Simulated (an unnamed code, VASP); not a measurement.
**Al108P107 (V_P): VASP beside the unnamed code**

Aim: how closely do two programs agree when they are given the same cell, functional and k mesh? The cell is taken from a series of runs on this material, whose earlier steps may have relaxed, scaled, displaced or heated it; both programs get it as it stands.

Method: plane waves, with VASP 6.6.1 beside it; LDA, in the unnamed code.

## Step 1: Set-up

The cell holds 215 atoms: 108 Al and 107 P. Cell: a = 16.301 Å, b = 16.301 Å, c = 16.301 Å, α = 90.0°, β = 90.0°, γ = 90.0°. It derives from AlP (AlP (F-43m)). Nearest the centre at fractional (0.417, 0.417, 0.583): Al60 at 2.27 Å, Al57 at 2.27 Å, Al55 at 2.27 Å, Al54 at 2.28 Å, P163 at 3.79 Å, P166 at 3.79 Å, P162 at 3.79 Å, P165 at 3.79 Å.

## Step 2: VASP: single point, LDA

With cell and atoms fixed, the geometry can't cause a difference; cores, projectors, grids and the points listed under the comparison can.

Lines of VASP's logs that name or quote its potential files are left out.

Contents of INCAR:

```
SYSTEM = Al108P107
PREC = Accurate
ENCUT = 400
EDIFF = 1E-06
NELM = 200
ISMEAR = -1
SIGMA = 0.01
LREAL = Auto
ALGO = Normal
GGA = PW92
NBANDS = 580
ISPIN = 2
MAGMOM = 0 0 0 0 0 0 0 0 0 0 0 0 0 0 0 0 0 0 0 0 0 0 0 0 0 0 0 0 0 0 0 0 0 0 0 0 0 0 0 0 0 0 0 0 0 0 0 0 0 0 0 0 0 0 0 0 0 0 0 0 0 0 0 0 0 0 0 0 0 0 0 0 0 0 0 0 0 0 0 0 0 0 0 0 0 0 0 0 0 0 0 0 0 0 0 0 0 0 0 0 0 0 0 0 0 0 0 0 0 0 0 0 0 0 0 0 0 0 0 0 0 0 0 0 0 0 0 0 0 0 0 0 0 0 0 0 0 0 0 0 0 0 0 0 0 0 0 0 0 0 0 0 0 0 0 0 0 0 0 0 0 0 0 0 0 0 0 0 0 0 0 0 0 0 0 0 0 0 0 0 0 0 0 0 0 0 0 0 0 0 0 0 0 0 0 0 0 0 0 0 0 0 0 0 0 0 0 0 0 0 0 0 0 0 0
LORBIT = 11
LWAVE = .FALSE.
LCHARG = .FALSE.
ISIF = 2
NUPDOWN = 1
LASPH = .TRUE.
GGA_COMPAT = .FALSE.
```

Contents of POSCAR:

```
Al108P107
1.0
   16.3012475109      0.0000000000      0.0000000000
    0.0000000000      0.0000000000    -16.3012475109
    0.0000000000     16.3012475109      0.0000000000
Al P
108 107
Direct
    0.9998065023      0.9999172295      0.9999134852
    0.9997524114      0.1665903184      0.1666101962
[... 16 atom lines left out ...]
    0.1658145358      0.3332357928      0.5000016352
    0.1675460746      0.5001570208      0.3344028496
[... 2 atom lines left out ...]
    0.1675660510      0.3329398164      0.8321521518
    0.1658229324      0.4998341477      0.6666063862
[... 6 atom lines left out ...]
    0.1675402387      0.6654363062      0.4996764717
[... 10 atom lines left out ...]
    0.3331111956      0.1659191460      0.4999924942
[... 1 atom line left out ...]
    0.5000457710      0.1676371791      0.3343920459
[... 1 atom line left out ...]
    0.3328438300      0.1676747094      0.8321514917
[... 1 atom line left out ...]
    0.4997516613      0.1659090097      0.6666052900
[... 4 atom lines left out ...]
    0.3331164875      0.3332245975      0.3326545366
    0.3358733308      0.4970965814      0.5027508535
    0.4969698056      0.3359403632      0.5027647224
    0.4997234034      0.4998428325      0.3326602624
    0.3360918063      0.3361714927      0.6636754594
    0.3331194360      0.4998371919      0.8339061953
    0.4997432846      0.3332241052      0.8339215530
    0.4969038535      0.4970252109      0.6638221148
[... 4 atom lines left out ...]
    0.3328168517      0.6654230997      0.3344125434
[... 1 atom line left out ...]
    0.4997323347      0.6671720703      0.5000021515
[... 1 atom line left out ...]
    0.3331245388      0.6671833016      0.6666045742
[... 1 atom line left out ...]
    0.5000371061      0.6654346729      0.8321909683
[... 6 atom lines left out ...]
    0.6653363429      0.1676337944      0.4996654876
[... 10 atom lines left out ...]
    0.6653162559      0.3329103806      0.3344074301
    0.6670399227      0.4998518193      0.4999889276
[... 2 atom lines left out ...]
    0.6670602704      0.3332214553      0.6666046658
    0.6653163946      0.5001574840      0.8321843100
[... 10 atom lines left out ...]
    0.6652981674      0.6654024284      0.6669073886
[... 10 atom lines left out ...]
    0.2519454528      0.2520554818      0.5826028453
[... 8 atom lines left out ...]
    0.0829448973      0.4165428789      0.5832996772
[... 1 atom line left out ...]
    0.2518884881      0.4158291052      0.4187484133
    0.2518838915      0.5810993437      0.5840078499
[... 2 atom lines left out ...]
    0.2519368127      0.4172239632      0.7477934990
[... 17 atom lines left out ...]
    0.4164378690      0.0830582040      0.5832862502
    0.4157122821      0.2519757124      0.4187312323
[... 1 atom line left out ...]
    0.5810046963      0.2519607783      0.5840006103
[... 1 atom line left out ...]
    0.4171522812      0.2520321839      0.7477957375
[... 2 atom lines left out ...]
    0.4164306714      0.4165272065      0.2498029229
[... 3 atom lines left out ...]
    0.4171478919      0.5810859872      0.4187565364
    0.5809478895      0.4172386030      0.4187606806
    0.5809365010      0.5810596557      0.5825972121
    0.4164315815      0.4165401155      0.9167754826
    0.4157150580      0.5810910022      0.7478396842
    0.5809716871      0.4158290476      0.7478377206
[... 5 atom lines left out ...]
    0.4164307457      0.7500372972      0.5833015554
[... 23 atom lines left out ...]
    0.7498979851      0.4165340411      0.5832852843
[... 18 atom lines left out ...]
    0.9164299448      0.9165396794      0.9165694251
```

Contents of KPOINTS:

```
Automatic mesh
0
Gamma
1 1 1
0 0 0
```

Potentials, in the order of the species: Al and P (LDA family, release 64).

Started as:

```sh
export OMP_NUM_THREADS=3
mpirun -np 1 vasp_gam
```

Numbers of over 12 decimals in the logs are rounded to 6 here.

Log:

```text
[banner, memory and clock lines left out]
running    1 mpi-ranks, on    1 nodes
[...]
Offloading initialized ...    1 GPUs detected
[...]
|                                                                             |
|               ----> ADVICE to this user running VASP <----                  |
|                                                                             |
|     You enforced a specific xc type in the INCAR file but a different       |
|     [... a line on the potential file left out ...]
|     I HOPE YOU KNOW WHAT YOU ARE DOING!                                     |
|                                                                             |

 LDA part: xc-table for (Slater(with rela. corr.)+PW92), standard interpolation
 POSCAR, INCAR and KPOINTS ok, starting setup
[...]
entering main loop
       N       E                     dE             d eps       ncg     rms          rms(c)
DAV:   1     0.405756591298E+04    0.40576E+04   -0.32078E+05  2320   0.106E+03
DAV:   2    -0.732814765224E+03   -0.47904E+04   -0.44968E+04  2920   0.202E+02
DAV:   3    -0.125301121703E+04   -0.52020E+03   -0.51463E+03  2840   0.635E+01
DAV:   4    -0.126846373690E+04   -0.15453E+02   -0.15379E+02  2800   0.131E+01
[...]
DAV:  13    -0.122090619115E+04   -0.35678E-04   -0.12409E-04  2744   0.111E-02    0.454E-02
DAV:  14    -0.122090620573E+04   -0.14580E-04   -0.50048E-05  2800   0.679E-03    0.272E-02
DAV:  15    -0.122090620652E+04   -0.78770E-06   -0.42992E-06  2272   0.219E-03
   1 F= -.12209062E+04 E0= -.12208989E+04  d E =-.146779E-01  mag=     0.9821
```

Parts of OUTCAR (step 2):

```text
 magnetization (x)
# of ion       s       p       d       tot
------------------------------------------
    1        0.000   0.001   0.000   0.001
    2        0.000   0.001   0.000   0.001
    3        0.000   0.001   0.000   0.001
    4        0.000   0.001   0.000   0.001
    5        0.000   0.001   0.000   0.001
    6        0.000   0.001   0.000   0.001
[...]
213        0.001  -0.000   0.000   0.000
  214        0.001  -0.000   0.000   0.000
  215        0.001  -0.000   0.000   0.000
--------------------------------------------------
tot          0.052   0.027   0.000   0.079
```

The run ends at a pressure of -0.24 GPa, with forces up to 0.016 eV/Å.

(Part 1 of 2 ends here.)

[Lines on the potential files, build, host, timing and source positions are cut from VASP's logs without a mark.]

[Logs are printed without paths, hosts, clocks, repeated set-up lines and the standing remarks that a program may print on its own settings, such as how far it seeks lower states.]

[Hosts, paths, dates, database ids (printed as entryN), source tags and the programs' standing remarks are cut or masked in the printed files.]

[VASP runs that did not converge can be left out without a line of their own.]
